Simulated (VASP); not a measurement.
Level of theory: PBE GGA, VASP's PBE PAW potentials (set 64) (plane waves; VASP).

A VASP calculation is set up with these files.

POSCAR:
```
InAs
1
    0.0000000000     3.0632667250     3.0632667250
    3.0632667250     0.0000000000     3.0632667250
    3.0632667250     3.0632667250     0.0000000000
In As
1 1
Direct
  0.0000000000   0.0000000000   0.0000000000
  0.2500000000   0.2500000000   0.2500000000
```

**KPOINTS**
```
Regular mesh
0
Gamma
6 6 6
0 0 0
```

### INCAR
```
! general
SYSTEM   =  InAs
PREC     =  Accurate
ENCUT    =  520
LREAL    =  .FALSE.
LASPH    =  .TRUE.

! electronic loop
EDIFF    =  1E-6
NELM     =  100
ALGO     =  Normal
LMAXMIX  =  4

! smearing
ISMEAR   =  0
SIGMA    =  0.05

! functional
GGA      =  PE

! output
LWAVE    =  .TRUE.
LCHARG   =  .FALSE.
```

POTCAR, in this order: In_d As (PBE.64 set). Program: vasp_std.

Output

OSZICAR:
```
       N       E                     dE             d eps       ncg     rms          rms(c)
DAV:   1     0.116337298193E+03    0.11634E+03   -0.86540E+03   416   0.147E+03
DAV:   2     0.714331354325E+00   -0.11562E+03   -0.11244E+03   436   0.324E+02
DAV:   3    -0.773345201741E+01   -0.84478E+01   -0.83753E+01   541   0.927E+01
DAV:   4    -0.795080903504E+01   -0.21736E+00   -0.21718E+00   500   0.169E+01
DAV:   5    -0.796054010929E+01   -0.97311E-02   -0.97306E-02   614   0.312E+00    0.429E+00
DAV:   6    -0.771296525778E+01    0.24757E+00   -0.44963E-01   638   0.122E+01    0.240E+00
DAV:   7    -0.769112400660E+01    0.21841E-01   -0.13806E-01   572   0.350E+00    0.700E-01
DAV:   8    -0.769225398746E+01   -0.11300E-02   -0.13291E-02   494   0.167E+00    0.199E-01
DAV:   9    -0.769293803813E+01   -0.68405E-03   -0.12646E-03   506   0.443E-01    0.118E-01
DAV:  10    -0.769307263054E+01   -0.13459E-03   -0.18881E-04   513   0.185E-01    0.765E-02
DAV:  11    -0.769311537851E+01   -0.42748E-04   -0.17068E-04   446   0.150E-01    0.686E-02
DAV:  12    -0.769311858061E+01   -0.32021E-05   -0.14916E-05   451   0.323E-02    0.155E-02
DAV:  13    -0.769311884816E+01   -0.26756E-06   -0.24184E-06   481   0.118E-02
   1 F= -.76931188E+01 E0= -.76929403E+01  d E =-.357089E-03
```

OUTCAR:
```
------------------------ aborting loop because EDIFF is reached ----------------------------------------
  FORCE on cell =-STRESS in cart. coord.  units (eV):
  Direction    XX          YY          ZZ          XY          YZ          ZX
  --------------------------------------------------------------------------------------
  Total        0.5915641      0.5915641      0.5915641     -0.0000000      0.0000000     -0.0000000
  in kB       16.4864818     16.4864818     16.4864818     -0.0000000      0.0000000     -0.0000000
  external PRESSURE =      16.4864818 kB  Pullay stress =       0.0000000 kB
  volume of cell :       57.49
      direct lattice vectors                 reciprocal lattice vectors
     0.000000000  3.063266725  3.063266725    -0.163224441  0.163224441  0.163224441
     3.063266725  0.000000000  3.063266725     0.163224441 -0.163224441  0.163224441
     3.063266725  3.063266725  0.000000000     0.163224441  0.163224441 -0.163224441
  FREE ENERGIE OF THE ION-ELECTRON SYSTEM (eV)
  ---------------------------------------------------
  free  energy   TOTEN  =        -7.6931188482 eV

  energy  without entropy=       -7.6927617595  energy(sigma->0) =       -7.69294030
```
(Selected blocks of OUTCAR.)

OUTCAR:
```
 val. band max:        4.1264050496   @ k =   0.0000   0.0000   0.0000

 cond. band min:       4.9959763324   @ k =   0.5000   0.0000   0.0000


 Fermi energy:         4.1416333990

 k-point     1 :       0.0000    0.0000    0.0000
  band No.  band energies     occupation
      1     -10.1974      2.00000
      2     -10.1974      2.00000
      3     -10.1974      2.00000
      4     -10.0874      2.00000
      5     -10.0874      2.00000
      6      -7.4885      2.00000
      7       3.7286      2.00000
      8       4.1264      1.33334
      9       4.1264      1.33333
     10       4.1264      1.33333
     11       8.0104      0.00000
     12       8.0104      0.00000
     13       8.0104      0.00000

 k-point     2 :       0.1667    0.0000    0.0000
  band No.  band energies     occupation
      1     -10.2255      2.00000
      2     -10.1889      2.00000
      3     -10.1889      2.00000
      4     -10.0874      2.00000
      5     -10.0874      2.00000
      6      -7.2261      2.00000
      7       1.6251      2.00000
      8       3.8324      2.00000
      9       3.8324      2.00000
     10       5.2551      0.00000
     11       8.3665      0.00000
     12       8.4339      0.00000
     13       8.4339      0.00000

 k-point     3 :       0.3333    0.0000    0.0000
  band No.  band energies     occupation
      1     -10.2775      2.00000
      2     -10.1750      2.00000
      3     -10.1750      2.00000
      4     -10.0840      2.00000
      5     -10.0840      2.00000
      6      -6.5771      2.00000
      7      -0.4848      2.00000
      8       3.3796      2.00000
      9       3.3796      2.00000
     10       5.1452      0.00000
     11       8.8005      0.00000
     12       8.8005      0.00000
     13      10.1356      0.00000

 k-point     4 :       0.5000    0.0000    0.0000
  band No.  band energies     occupation
      1     -10.3018      2.00000
      2     -10.1700      2.00000
      3     -10.1700      2.00000
...
```

Unless said otherwise, spin-orbit coupling is left out, though it shifts the bands of the heavy elements here.

The compound is InAs in the zinc blende structure. The cell is held fixed and isn't at its PBE equilibrium volume, hence the pressure left in the log. The band edges printed there don't enclose a gap: the threefold level at Γ is only partly filled, so PBE gives zero gap here, though real InAs is a semiconductor.
